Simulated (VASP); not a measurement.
Crystal: GaF.

```
Ga F
1.0
     0.00000    2.57696    2.57696
     2.57696    0.00000    2.57696
     2.57696    2.57696    0.00000
Ga F
1 1
Direct
  0.25000 0.25000 0.25000
  0.00000 0.00000 0.00000
```

The cell was built by a generator and needn't be a form met in nature.

| Quantity | Value |
| --- | --- |
| Program | VASP 6.6.1 |
| Task | relaxation of cell and atoms |
| Functional | RPBE |
| Potentials or basis | VASP PAW PBE potentials, release 64 (Ga_d, F) |
| Cutoff | 600 eV |
| k mesh | 9 × 9 × 9 |
| Occupations | fermi-dirac, width 0.05 eV |
| Spin | no spin polarisation |

At the start: pressure 17.4 GPa; volume 17.11 Å³/atom.

Task: Where does the relaxation end?

Result: Over 4 steps the energy falls by 300.9 meV/atom and the volume is 24.41 Å³/atom (+42.7 %); space group F-43m (No. 216, to 0.05 Å).

The path:
```
step  energy change (eV)  largest force (eV/Å)  pressure (GPa)  volume (Å³)
   1              0.0000                0.0000           17.40        34.23
   2             -0.5608                0.0000            3.10        44.28
   3             -0.5993                0.0000            0.74        47.63
   4             -0.6018                0.0000            0.05        48.83
```

Final structure:
```cif
data_structure
_symmetry_space_group_name_H-M 'P 1'
_symmetry_Int_Tables_number 1
_cell_length_a 4.1026
_cell_length_b 4.1026
_cell_length_c 4.1026
_cell_angle_alpha 60.000
_cell_angle_beta 60.000
_cell_angle_gamma 60.000
_cell_volume 48.83
loop_
_atom_site_label
_atom_site_type_symbol
_atom_site_fract_x
_atom_site_fract_y
_atom_site_fract_z
_atom_site_occupancy
Ga1 Ga 0.25000 0.25000 0.25000 1
F1 F 0.00000 0.00000 0.00000 1
```

Caveat: the volume moved by over 15 % at a fixed basis, so the end points are rough; the PAW data sets were made with another functional, which shifts forces and pressure a little.

Time and hardware: the RPBE cell relaxation behind this (2 atoms in its input) took 81 s on one MPI rank of Intel Xeon Platinum 8488C (Sapphire Rapids). The command was `mpirun -np 1 vasp_std > vasp.out`. The host was shared with other jobs, which can slow a run.
